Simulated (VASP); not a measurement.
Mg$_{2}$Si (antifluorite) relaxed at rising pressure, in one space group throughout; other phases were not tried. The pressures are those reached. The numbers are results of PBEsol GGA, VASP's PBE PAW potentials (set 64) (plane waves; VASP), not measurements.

| P (GPa) | V (Å³/atom) | k-mesh |
|---|---|---|
| 0.06 | 21.052 | 6×6×6 |
| 5.06 | 19.529 | 9×9×9 |
| 10.07 | 18.408 | 9×9×9 |
| 19.86 | 16.837 | 9×9×9 |
| 30.01 | 15.690 | 9×9×9 |

A change of mesh leaves a small step in the series.

### Question
Fit an equation of state and predict the volume at 44.93 GPa.

### Answer
Least squares on the third-order Birch-Murnaghan form, P = (3B0/2)(y⁷ − y⁵)[1 + (3/4)(B′ − 4)(y² − 1)] with y = (V0/V)^(1/3), gives V0 = 21.078 Å³/atom, B0 = 57 GPa and B′ = 3.9, and so 14.462 Å³/atom. The run gave 14.457 Å³/atom, -0.0 % from the fit.

Pressures at which the relaxation failed are left out.

The compound is Mg2Si in the antifluorite structure.
